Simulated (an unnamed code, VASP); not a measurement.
# RbSbS3: VASP beside the unnamed code

Wanted: the spread between two codes on one cell, functional and k mesh. The cell is generated by rule, not measured, and may not be a known phase. The cell is taken from a series of runs on this material, whose earlier steps may have relaxed, scaled, displaced or heated it; both programs get it as it stands.

Program: the unnamed code. Level of theory: plane waves, with VASP 6.6.1 beside it; PBEsol. Results are calculated unless marked as measured.

### 1. Starting point

It takes space group P4_2/mmc (No. 131, tetragonal). The conventional cell has a = 4.993 Å, b = 4.993 Å, c = 10.418 Å, α = 90.00°, β = 90.00°, γ = 90.00°. Rb has 12 S at 3.20 to 4.06 Å nearest. Nearest to Sb lie 6 S at 2.57 to 2.60 Å. Nearest to S lie 2 Sb at 2.60 Å and 4 Rb at 3.53 Å. Nearest to S lie 2 Sb at 2.57 Å and 4 Rb at 3.20 to 4.06 Å. Farther neighbours and most contacts between anions are not listed.

Structure file:

```xyz
10
Lattice="4.9932 0.0000 0.0000 0.0000 4.9932 0.0000 0.0000 0.0000 10.4183" Properties=species:S:1:pos:R:3 pbc="T T T"
Rb    0.0000    0.0000    0.0000
Rb    0.0000    0.0000    5.2092
Sb    2.4966    2.4966    2.6046
Sb    2.4966    2.4966    7.8137
S     2.4966    2.4966    5.2092
S     2.4966    2.4966    0.0000
S     2.4966    0.0000    2.0060
S     2.4966    0.0000    8.4123
S     0.0000    2.4966    3.2031
S     0.0000    2.4966    7.2152
```

### 2. VASP: relaxation of cell and atoms, PBEsol, pair 1

The relaxed volume is the usual yardstick between codes: in a stiff, nearly cubic crystal its relative difference is about their pressure difference at one cell divided by the bulk modulus.

Lines of VASP's logs that name or quote its potential files are left out.

INCAR

```
SYSTEM = RbSbS3
PREC = Accurate
ENCUT = 500
EDIFF = 1E-07
NELM = 120
ISMEAR = 1
SIGMA = 0.2
LREAL = .FALSE.
ALGO = Normal
GGA = PS
NBANDS = 42
LORBIT = 11
LWAVE = .FALSE.
LCHARG = .FALSE.
ISIF = 3
IBRION = 2
NSW = 80
EDIFFG = -0.005
LASPH = .TRUE.
GGA_COMPAT = .FALSE.
NELMIN = 4
KPAR = 2
```

POSCAR

```
RbSbS3
1.0
    4.9931670000      0.0000000000      0.0000000000
    0.0000000000      4.9931670000      0.0000000000
    0.0000000000      0.0000000000     10.4183270000
Rb Sb S
2 2 6
Direct
    0.0000000000      0.0000000000      0.0000000000
    0.0000000000      0.0000000000      0.5000000000
    0.5000000000      0.5000000000      0.2500000000
    0.5000000000      0.5000000000      0.7500000000
    0.5000000000      0.5000000000      0.5000000000
    0.5000000000      0.5000000000      0.0000000000
    0.5000000000      0.0000000000      0.1925476375
    0.5000000000      0.0000000000      0.8074523626
    0.0000000000      0.5000000000      0.3074523626
    0.0000000000      0.5000000000      0.6925476374
```

KPOINTS

```
Automatic mesh
0
Gamma
8 8 4
0 0 0
```

Potentials, in the order of the species: Rb_sv, Sb and S (PBE family, release 64).

Run with:

```bash
> mpirun -np 2 vasp_std
```

Numbers of over 12 decimals in the logs are rounded to 6 here.

Output:

```text
[banner, memory and clock lines left out]
running    2 mpi-ranks, on    1 nodes
 distrk:  each k-point on    1 cores,    2 groups
 distr:  one band on    1 cores,    1 groups

 POSCAR found type information on POSCAR RbSbS
 POSCAR found :  3 types and      10 ions
|                                                                             |
|               ----> ADVICE to this user running VASP <----                  |
|                                                                             |
|     You enforced a specific xc type in the INCAR file but a different       |
|     [... a line on the potential file left out ...]
|     I HOPE YOU KNOW WHAT YOU ARE DOING!                                     |
|                                                                             |

 LDA part: xc-table for (Slater+PW92), standard interpolation
 POSCAR, INCAR and KPOINTS ok, starting setup
 FFT: planning ... GRIDC
 FFT: planning ... GRID_SOFT
 FFT: planning ... GRID
 WAVECAR not read
 entering main loop
       N       E                     dE             d eps       ncg     rms          rms(c)
DAV:   1     0.393549379872E+03    0.39355E+03   -0.25807E+04  3780   0.127E+03
DAV:   2    -0.622533743451E+01   -0.39977E+03   -0.38451E+03  5054   0.231E+02
DAV:   3    -0.418648146628E+02   -0.35639E+02   -0.34942E+02  4710   0.758E+01
DAV:   4    -0.428138683656E+02   -0.94905E+00   -0.94484E+00  5504   0.128E+01
DAV:   5    -0.428454550362E+02   -0.31587E-01   -0.31572E-01  5488   0.196E+00    0.139E+01
DAV:   6    -0.407784984198E+02    0.20670E+01   -0.35048E+00  4382   0.647E+00    0.102E+01
DAV:   7    -0.407520283895E+02    0.26470E-01   -0.11254E+00  4670   0.337E+00    0.310E+00
DAV:   8    -0.407328783478E+02    0.19150E-01   -0.15278E-01  4344   0.156E+00    0.122E+00
DAV:   9    -0.407318180730E+02    0.10603E-02   -0.23491E-02  4702   0.713E-01    0.242E-01
DAV:  10    -0.407322752768E+02   -0.45720E-03   -0.33970E-03  4592   0.231E-01    0.179E-01
DAV:  11    -0.407323015403E+02   -0.26264E-04   -0.30950E-04  5318   0.649E-02    0.148E-01
DAV:  12    -0.407324694152E+02   -0.16787E-03   -0.44198E-04  4058   0.869E-02    0.512E-02
DAV:  13    -0.407324612154E+02    0.81998E-05   -0.30022E-05  4544   0.223E-02    0.171E-02
DAV:  14    -0.407324667950E+02   -0.55795E-05   -0.40890E-06  4344   0.779E-03    0.590E-03
DAV:  15    -0.407324696516E+02   -0.28567E-05   -0.36386E-06  4280   0.787E-03    0.368E-03
DAV:  16    -0.407324695471E+02    0.10455E-06   -0.14300E-07  3302   0.151E-03    0.176E-03
DAV:  17    -0.407324694318E+02    0.11534E-06   -0.57040E-08  2738   0.101E-03    0.385E-04
DAV:  18    -0.407324694149E+02    0.16898E-07   -0.17831E-08  2394   0.481E-04
   1 F= -.40732469E+02 E0= -.40733382E+02  d E =-.407325E+02
 curvature:   0.00 expect dE= 0.000E+00 dE for cont linesearch  0.000E+00
 trial: gam= 0.00000 g(F)=  0.536E-05 g(S)=  0.212E-04 ort = 0.000E+00 (trialstep = 0.100E+01)
 search vector abs. value=  0.266E-04
 bond charge predicted
       N       E                     dE             d eps       ncg     rms          rms(c)
DAV:   1    -0.407325545279E+02   -0.85096E-04   -0.19842E-03  4574   0.169E-01    0.532E-02
DAV:   2    -0.407325008072E+02    0.53721E-04   -0.12809E-04  4242   0.454E-02    0.221E-02
DAV:   3    -0.407324862146E+02    0.14593E-04   -0.47515E-05  4698   0.231E-02    0.690E-03
DAV:   4    -0.407324847317E+02    0.14829E-05   -0.19309E-06  5320   0.535E-03    0.429E-03
DAV:   5    -0.407324837829E+02    0.94884E-06   -0.31145E-07  4230   0.209E-03    0.216E-03
DAV:   6    -0.407324831919E+02    0.59101E-06   -0.96855E-08  2268   0.132E-03    0.710E-04
DAV:   7    -0.407324830735E+02    0.11837E-06   -0.25795E-08  2116   0.680E-04    0.304E-04
DAV:   8    -0.407324830498E+02    0.23730E-07   -0.10747E-08  2094   0.380E-04
   2 F= -.40732483E+02 E0= -.40733408E+02  d E =-.136349E-04
 trial-energy change:   -0.000014  1 .order   -0.000014   -0.000027   -0.000002
 step:   1.0869(harm=  1.0737)  dis= 0.00028  next Energy=   -40.732483 (dE=-0.137E-04)
 reached required accuracy - stopping structural energy minimisation
```

OUTCAR, selected parts (step 2):

```text
ion  position               nearest neighbor table
   1  0.000  0.000  0.000-   8 3.20   8 3.20   7 3.20   7 3.20   6 3.53   6 3.53   6 3.53   6 3.53
                            10 4.06   9 4.06   9 4.06  10 4.06   3 4.39   4 4.39   4 4.39   4 4.39
   2  0.000  0.000  0.500-   9 3.20  10 3.20   9 3.20  10 3.20   5 3.53   5 3.53   5 3.53   5 3.53
                             7 4.06   7 4.06   8 4.06   8 4.06   3 4.39   4 4.39   4 4.39   4 4.39
   3  0.500  0.500  0.250-   7 2.57   7 2.57   9 2.57   9 2.57   5 2.60   6 2.60   1 4.39   2 4.39
                             1 4.39   1 4.39   2 4.39   2 4.39   1 4.39   2 4.39
   4  0.500  0.500  0.750-   8 2.57  10 2.57   8 2.57  10 2.57   5 2.60   6 2.60   1 4.39   2 4.39
                             1 4.39   1 4.39   2 4.39   2 4.39   1 4.39   2 4.39
   5  0.500  0.500  0.500-   3 2.60   4 2.60   2 3.53   2 3.53   2 3.53   2 3.53
   6  0.500  0.500  0.000-   3 2.60   4 2.60   1 3.53   1 3.53   1 3.53   1 3.53
   7  0.500  0.000  0.193-   3 2.57   3 2.57   1 3.20   1 3.20   2 4.06   2 4.06
   8  0.500  0.000  0.807-   4 2.57   4 2.57   1 3.20   1 3.20   2 4.06   2 4.06
   9  0.000  0.500  0.307-   3 2.57   3 2.57   2 3.20   2 3.20   1 4.06   1 4.06
  10  0.000  0.500  0.693-   4 2.57   4 2.57   2 3.20   2 3.20   1 4.06   1 4.06

  LATTYP: Found a simple tetragonal cell.
 ALAT       =     4.9931670000
 C/A-ratio  =     2.0865168339

 Subroutine GETGRP returns: Found 16 space group operations
 (whereof  8 operations were pure point group operations)

The static configuration has the point symmetry D_2h.
 The point group associated with its full space group is D_4h.

 Found     45 irreducible k-points:

   k-points           NKPTS =     45   k-points in BZ     NKDIM =     45   number of bands    NBANDS=     42

   dimension x,y,z NGX =    36 NGY =   36 NGZ =   80
   dimension x,y,z NGXF=    72 NGYF=   72 NGZF=  160

   ENCUT  =  500.0 eV  36.75 Ry    6.06 a.u.   9.10  9.10 19.00*2*pi/ulx,y,z

   NELECT =      64.0000    total number of electrons

 k-points in reciprocal lattice and weights: Automatic mesh
   0.00000000  0.00000000  0.00000000       0.004
   0.12500000  0.00000000  0.00000000       0.016
   0.25000000  0.00000000  0.00000000       0.016
   0.37500000  0.00000000  0.00000000       0.016
   0.50000000  0.00000000  0.00000000       0.008
   0.12500000  0.12500000  0.00000000       0.016
   0.25000000  0.12500000  0.00000000       0.031
   0.37500000  0.12500000  0.00000000       0.031
   0.50000000  0.12500000  0.00000000       0.016
[...]
0.50000000  0.37500000  0.50000000       0.016
   0.50000000  0.50000000  0.50000000       0.004

 average (electrostatic) potential at core
       1 -34.3075       2 -34.3075       3 -90.1041       4 -90.1041       5 -87.9802
       6 -87.9802       7 -87.7088       8 -87.7088       9 -87.7088      10 -87.7088

 E-fermi :   2.8964

 k-point     1 :       0.0000    0.0000    0.0000
  band No.  band energies     occupation
    ...
     29       2.1865      2.00001
     30       2.1865      2.00001
     31       2.4819      2.01257
     32       2.6218      2.06542
     33       2.6218      2.06542
     34       3.9353     -0.00000
     35       4.3234     -0.00000
     36       7.1644      0.00000
     37       7.6252      0.00000
     38       7.6504      0.00000
    ...

 k-point     2 :       0.1250    0.0000    0.0000
  band No.  band energies     occupation
    ...
     29       2.1549      2.00000
     30       2.2822      2.00013
     31       2.4200      2.00386
     32       2.5325      2.02740
     33       2.7520      1.93470
     34       3.8858     -0.00000
     35       4.3378     -0.00000
     36       7.4030      0.00000
     37       7.4571      0.00000
     38       7.6852      0.00000
    ...

 k-point     3 :       0.2500    0.0000    0.0000
  band No.  band energies     occupation
    ...
     28       2.0652      2.00000
     29       2.0672      2.00000
     30       2.1791      2.00000
     31       2.3326      2.00050
     32       2.3599      2.00099
     33       3.2972     -0.01578
     34       3.8344     -0.00000
     35       4.3506     -0.00000
     36       7.1911      0.00000
     37       7.4174      0.00000
    ...

  Total       -0.0033975     -0.0033975     -0.0134486      0.0000000      0.0000000      0.0000000
  in kB       -0.0209454     -0.0209454     -0.0829091      0.0000000      0.0000000      0.0000000
  external PRESSURE =      -0.0416000 kB  Pullay stress =       0.0000000 kB

  energy-cutoff  :      500.00
  volume of cell :      259.89
      direct lattice vectors                 reciprocal lattice vectors
     4.994197931 -0.000000000  0.000000000     0.200232352 -0.000000000  0.000000000
     0.000000000  4.994197931  0.000000000     0.000000000  0.200232352  0.000000000
     0.000000000  0.000000000 10.419693904     0.000000000  0.000000000  0.095972109

 POSITION                                       TOTAL-FORCE (eV/Angst)
 -----------------------------------------------------------------------------------
      0.00000      0.00000      0.00000        -0.000000     -0.000000      0.000000
      0.00000      0.00000      5.20985        -0.000000     -0.000000      0.000000
      2.49710      2.49710      2.60492        -0.000000     -0.000000      0.000000
      2.49710      2.49710      7.81477        -0.000000     -0.000000      0.000000
      2.49710      2.49710      5.20985        -0.000000     -0.000000      0.000000
      2.49710      2.49710      0.00000        -0.000000     -0.000000      0.000000
      2.49710      4.99420      2.00654        -0.000000     -0.000000      0.004912
      2.49710     -0.00000      8.41315         0.000000     -0.000000     -0.004912
      0.00000      2.49710      3.20331        -0.000000      0.000000     -0.004912
      4.99420      2.49710      7.21639        -0.000000      0.000000      0.004912
 -----------------------------------------------------------------------------------
    total drift:                               -0.000000      0.000000     -0.000001

  FREE ENERGIE OF THE ION-ELECTRON SYSTEM (eV)
  ---------------------------------------------------
  free  energy   TOTEN  =       -40.7324830498 eV

  energy  without entropy=      -40.7352589059  energy(sigma->0) =      -40.73340834

 reached required accuracy - stopping structural energy minimisation

 total charge
# of ion       s       p       d       tot
------------------------------------------
    1        1.940   5.349   0.035   7.323
    2        1.940   5.349   0.035   7.323
    3        1.176   0.976   0.109   2.261
    4        1.176   0.976   0.109   2.261
    5        1.366   2.260   0.000   3.625
    6        1.366   2.260   0.000   3.625
    7        1.365   2.289   0.000   3.654
    8        1.365   2.289   0.000   3.654
    9        1.365   2.289   0.000   3.654
   10        1.365   2.289   0.000   3.654
--------------------------------------------------
tot         14.423  26.325   0.287  41.035

[... 3 further parts left out ...]
```

CONTCAR:

```
RbSbS3
   1.00000000000000
     4.9941979309271236   -0.0000000000000000    0.0000000000000000
     0.0000000000000000    4.9941979309271236    0.0000000000000000
     0.0000000000000000    0.0000000000000000   10.4196939039076160
  Rb              Sb              S
     2     2     6
Direct
     0.0000000000000000    0.0000000000000000    0.0000000000000000
     0.0000000000000000    0.0000000000000000    0.5000000000000000
     0.5000000000000000    0.5000000000000000    0.2500000000000000
     0.5000000000000000    0.5000000000000000    0.7500000000000000
     0.5000000000000000    0.5000000000000000    0.5000000000000000
     0.5000000000000000    0.5000000000000000    0.0000000000000000
     0.5000000000000000    1.0000000000000000    0.1925720346757753
     0.5000000000000000    0.0000000000000000    0.8074279654242265
     0.0000000000000000    0.5000000000000000    0.3074279654242265
     1.0000000000000000    0.5000000000000000    0.6925720345757735
```

(Part 1 of 3 ends here.)

[Lines on the potential files, build, host, timing and source positions are cut from VASP's logs without a mark.]

[Logs are printed without paths, hosts, clocks, repeated set-up lines and the standing remarks that a program may print on its own settings, such as how far it seeks lower states.]

[Hosts, paths, dates, database ids (printed as entryN), source tags and the programs' standing remarks are cut or masked in the printed files.]

[VASP runs that did not converge can be left out without a line of their own.]
